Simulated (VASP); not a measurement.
Level of theory: PBE GGA, VASP's PBE PAW potentials (set 64) (plane waves; VASP 6.6.1).

A VASP calculation is set up with these files.

File POSCAR:
```
Zr2SN2
1
    3.6266385143     0.0000000000     0.0000000000
   -1.8133192572     3.1407606645     0.0000000000
    0.0000000000    -0.0000000000     6.4491868586
Zr S N
2 1 2
Direct
  0.6666670000   0.3333330000   0.2957653907
  0.3333330000   0.6666670000   0.7042346093
  0.0000000000   0.0000000000   0.0000000000
  0.3333330000   0.6666670000   0.3654975784
  0.6666670000   0.3333330000   0.6345024216
```

File KPOINTS:
```
K-points
0
G
6 6 3
0 0 0
```

**INCAR**
```
SYSTEM = Zr2SN2
PREC = Accurate
ENCUT = 500
EDIFF = 1E-6
NELM = 100
ALGO = Normal
LREAL = .FALSE.
LASPH = .TRUE.
ISMEAR = 0
SIGMA = 0.05
GGA = PE
LMAXMIX = 4
LWAVE = .FALSE.
LCHARG = .FALSE.
IBRION = 2
ISIF = 3
NSW = 60
EDIFFG = -0.02
```

POTCAR, in this order: Zr_sv S N (PBE.64 set). Program: vasp_std.

Output of the run:

**OUTCAR**
```
 ion  position               nearest neighbor table
   1  0.667  0.333  0.296-   4 2.14   4 2.14   4 2.14   5 2.18   3 2.83   3 2.83   3 2.83   2 3.37
                             2 3.37   2 3.37
   2  0.333  0.667  0.704-   5 2.14   5 2.14   5 2.14   4 2.18   3 2.83   3 2.83   3 2.83   1 3.37
                             1 3.37   1 3.37
   3  0.000  0.000  0.000-   1 2.83   2 2.83   2 2.83   1 2.83   1 2.83   2 2.83
   4  0.333  0.667  0.365-   1 2.14   1 2.14   1 2.14   2 2.18
   5  0.667  0.333  0.635-   2 2.14   2 2.14   2 2.14   1 2.18
  LATTYP: Found a hexagonal cell.
 ALAT       =     3.6266385143
 C/A-ratio  =     1.7782822394
 Subroutine PRICEL returns:
 Original cell was already a primitive cell.
 Subroutine GETGRP returns: Found 12 space group operations
The static configuration has the point symmetry D_3d.
The dynamic configuration has the point symmetry D_3d.
 Subroutine INISYM returns: Found 12 space group operations
 Subroutine IBZKPT returns following result:
 Found     17 irreducible k-points:

 Following reciprocal coordinates:
            Coordinates               Weight
  0.000000  0.000000  0.000000      1.000000
  0.166667 -0.000000  0.000000      6.000000
  0.333333  0.000000  0.000000      6.000000
  0.500000 -0.000000  0.000000      3.000000
  0.166667  0.166667  0.000000      6.000000
  0.333333  0.166667  0.000000     12.000000
  0.333333  0.333333  0.000000      2.000000
  0.000000  0.000000  0.333333      2.000000
  0.166667 -0.000000  0.333333      6.000000
  0.000000  0.166667  0.333333      6.000000
  0.333333  0.000000  0.333333      6.000000
  0.000000  0.333333  0.333333      6.000000
  0.500000 -0.000000  0.333333      6.000000
  0.166667  0.166667  0.333333     12.000000
  0.333333  0.166667  0.333333     12.000000
 -0.166667  0.500000  0.333333     12.000000
  0.333333  0.333333  0.333333      4.000000
   k-points           NKPTS =     17   k-points in BZ     NKDIM =     17   number of bands    NBANDS=     24
   number of dos      NEDOS =    301   number of ions     NIONS =      5
   total plane-waves  NPLWV =  37632
   dimension x,y,z NGX =    28 NGY =   28 NGZ =   48
   dimension x,y,z NGXF=    56 NGYF=   56 NGZF=   96
   ions per type =               2   1   2
   PREC   = accura    normal or accurate (medium, high low for compatibility)
   ISTART =      0    job   : 0-new  1-cont  2-samecut
   ICHARG =      2    charge: 1-file 2-atom 10-const
   ISPIN  =      1    spin polarized calculation?
   LNONCOLLINEAR =      F non collinear calculations
   LSORBIT =      F    spin-orbit coupling
   INIWAV =      1    electr: 0-lowe 1-rand  2-diag
   ENCUT  =  500.0 eV  36.75 Ry    6.06 a.u.   6.61  6.61 11.76*2*pi/ulx,y,z
   NELM   =    100;   NELMIN=  2; NELMDL= -5     # of ELM steps
   EDIFF  = 0.1E-05   stopping-criterion for ELM
   LREAL  =      F    real-space projection
   NLSPLINE    = F    spline interpolate recip. space projectors
   LMAXMIX     =    4 max onsite mixed and CHGCAR
   VOSKOWN=      0    Vosko Wilk Nusair interpolation
   EDIFFG = -.2E-01   stopping-criterion for IOM
   NSW    =     60    number of steps for IOM
   NBLOCK =      1;   KBLOCK =     60    inner block; outer block
   IBRION =      2    ionic relax: 0-MD 1-quasi-New 2-CG
   NFREE  =      1    steps in history (QN), initial steepest desc. (CG)
   ISIF   =      3    stress and relaxation
   ISYM   =      2    0-nonsym 1-usesym 2-fastsym
   TEIN   =    0.0    initial temperature
   TEBEG  =    0.0;   TEEND  =   0.0 temperature during run
   SMASS  =  -3.00    Nose mass-parameter (am)
   PSTRESS=    0.0 pullay stress
   NELECT =      40.0000    total number of electrons
   EFERMI =   0.00;   METHOD = LEGACY
   ISMEAR =     0;   SIGMA  =   0.05  broadening in eV -4-tet -1-fermi 0-gaus
   IALGO  =     38    algorithm
   LDIAG  =      T    sub-space diagonalisation (order eigenvalues)
...
```

File OSZICAR:
```
       N       E                     dE             d eps       ncg     rms          rms(c)
DAV:   1     0.346352015002E+03    0.34635E+03   -0.21318E+04   816   0.157E+03
DAV:   2    -0.288542808485E+02   -0.37521E+03   -0.37004E+03  1040   0.430E+02
DAV:   3    -0.551981463402E+02   -0.26344E+02   -0.26298E+02  1368   0.103E+02
DAV:   4    -0.565940154103E+02   -0.13959E+01   -0.13948E+01  1168   0.204E+01
DAV:   5    -0.566443806802E+02   -0.50365E-01   -0.50361E-01  1208   0.303E+00    0.333E+01
DAV:   6    -0.463649929049E+02    0.10279E+02   -0.68683E+01   952   0.458E+01    0.128E+01
DAV:   7    -0.464080728094E+02   -0.43080E-01   -0.53118E+00  1224   0.129E+01    0.782E+00
DAV:   8    -0.464307688477E+02   -0.22696E-01   -0.82708E-01  1056   0.525E+00    0.174E+00
DAV:   9    -0.463996575994E+02    0.31111E-01   -0.27892E-01  1112   0.250E+00    0.807E-01
DAV:  10    -0.464007558710E+02   -0.10983E-02   -0.36628E-02  1000   0.122E+00    0.263E-01
DAV:  11    -0.464004817066E+02    0.27416E-03   -0.53640E-03  1032   0.422E-01    0.121E-01
DAV:  12    -0.464004454720E+02    0.36235E-04   -0.12365E-03  1296   0.212E-01    0.537E-02
DAV:  13    -0.464004439226E+02    0.15494E-05   -0.10126E-04  1088   0.702E-02    0.140E-02
DAV:  14    -0.464004421397E+02    0.17830E-05   -0.25399E-05  1176   0.288E-02    0.890E-03
DAV:  15    -0.464004419769E+02    0.16281E-06   -0.65192E-06   904   0.147E-02
   1 F= -.46400442E+02 E0= -.46400442E+02  d E =-.464004E+02
       N       E                     dE             d eps       ncg     rms          rms(c)
DAV:   1    -0.464005130703E+02   -0.70931E-04   -0.37256E-02   816   0.164E+00    0.473E-02
DAV:   2    -0.464005436588E+02   -0.30588E-04   -0.83122E-04  1072   0.221E-01    0.290E-02
DAV:   3    -0.464005347200E+02    0.89389E-05   -0.38894E-05  1208   0.420E-02    0.166E-02
DAV:   4    -0.464005323768E+02    0.23431E-05   -0.10453E-05  1336   0.230E-02    0.111E-02
DAV:   5    -0.464005320912E+02    0.28561E-06   -0.16665E-06   776   0.726E-03
   2 F= -.46400532E+02 E0= -.46400532E+02  d E =-.901144E-04
```

OUTCAR:
```
------------------------ aborting loop because EDIFF is reached ----------------------------------------
  FORCE on cell =-STRESS in cart. coord.  units (eV):
  Direction    XX          YY          ZZ          XY          YZ          ZX
  --------------------------------------------------------------------------------------
  Total        0.0215224      0.0215224      0.0038761     -0.0000000     -0.0000000     -0.0000000
  in kB        0.4692840      0.4692839      0.0845169     -0.0000000     -0.0000000     -0.0000000
  external PRESSURE =       0.3410283 kB  Pullay stress =       0.0000000 kB
  volume of cell :       73.48
      direct lattice vectors                 reciprocal lattice vectors
     3.626814869 -0.000000000  0.000000000     0.275724027  0.159189362 -0.000000000
    -1.813407434  3.140913392  0.000000000     0.000000000  0.318378725 -0.000000000
     0.000000000  0.000000000  6.450373262    -0.000000000 -0.000000000  0.155029788
 POSITION                                       TOTAL-FORCE (eV/Angst)
 -----------------------------------------------------------------------------------
      1.81341      1.04697      1.90929         0.000000     -0.000000     -0.006647
     -0.00000      2.09394      4.54108        -0.000000      0.000000      0.006647
      0.00000     -0.00000      0.00000        -0.000000      0.000000      0.000000
     -0.00000      2.09394      2.35611         0.000000     -0.000000     -0.002291
      1.81341      1.04697      4.09426         0.000000      0.000000      0.002291
 -----------------------------------------------------------------------------------
    total drift:                                0.000000     -0.000000      0.000000
  FREE ENERGIE OF THE ION-ELECTRON SYSTEM (eV)
  ---------------------------------------------------
  free  energy   TOTEN  =       -46.4005320912 eV

  energy  without entropy=      -46.4005320912  energy(sigma->0) =      -46.40053209

 reached required accuracy - stopping structural energy minimisation
```
(Selected blocks of OUTCAR.)

### CONTCAR
```
Zr2SN2
   1.00000000000000
     3.6268148687040398   -0.0000000000000028    0.0000000000000000
    -1.8134074344020248    3.1409133918328114    0.0000000000000000
     0.0000000000000000    0.0000000000000000    6.4503732618401184
  Zr              S               N
     2     1     2
Direct
     0.6666669999999968    0.3333330000000032    0.2959969305424838
     0.3333330000000032    0.6666669999999968    0.7040030694575162
     0.0000000000000000    0.0000000000000000    0.0000000000000000
     0.3333330000000032    0.6666669999999968    0.3652675721181942
     0.6666669999999968    0.3333330000000032    0.6347324278818058
```

**OUTCAR**
```
 val. band max:        8.1988539067   @ k =   0.0000   0.0000   0.0000

 cond. band min:       8.8009374452   @ k =   0.3333   0.3333   0.0000


 Fermi energy:         8.4371172833

 k-point     1 :       0.0000    0.0000    0.0000
  band No.  band energies     occupation
      1     -40.7403      2.00000
      2     -40.6893      2.00000
      3     -19.0823      2.00000
      4     -18.7004      2.00000
      5     -18.7004      2.00000
      6     -18.6221      2.00000
      7     -18.6221      2.00000
      8     -18.6193      2.00000
      9      -6.2762      2.00000
     10      -5.2908      2.00000
     11      -4.0324      2.00000
     12       3.7532      2.00000
     13       3.7532      2.00000
     14       4.0413      2.00000
     15       4.0895      2.00000
     16       4.1278      2.00000
     17       4.1278      2.00000
     18       7.2391      2.00000
     19       7.2392      2.00000
     20       8.1989      2.00000
     21       9.9500      0.00000
     22       9.9500      0.00000
     23      10.3351      0.00000
     24      11.8100      0.00000

 k-point     2 :       0.1667   -0.0000    0.0000
  band No.  band energies     occupation
      1     -40.7309      2.00000
      2     -40.6859      2.00000
      3     -19.0661      2.00000
      4     -18.8193      2.00000
      5     -18.7262      2.00000
      6     -18.7017      2.00000
      7     -18.6366      2.00000
      8     -18.6117      2.00000
      9      -5.9695      2.00000
     10      -5.1276      2.00000
     11      -4.0446      2.00000
     12       2.9579      2.00000
     13       3.9039      2.00000
     14       3.9518      2.00000
     15       4.3142      2.00000
     16       4.5629      2.00000
     17       5.1489      2.00000
     18       6.0875      2.00000
     19       6.8444      2.00000
     20       7.6276      2.00000
     21      10.4787      0.00000
     22      10.5239      0.00000
     23      10.7819      0.00000
     24      11.4372      0.00000
...
```

The structure comes from a computed database's Zr2SN2 entry (P-3m1); how it stands against other phases isn't given here. This run relaxes it. Symmetry was kept, so distortions that lower it aren't found. The start is the result of an earlier pass.
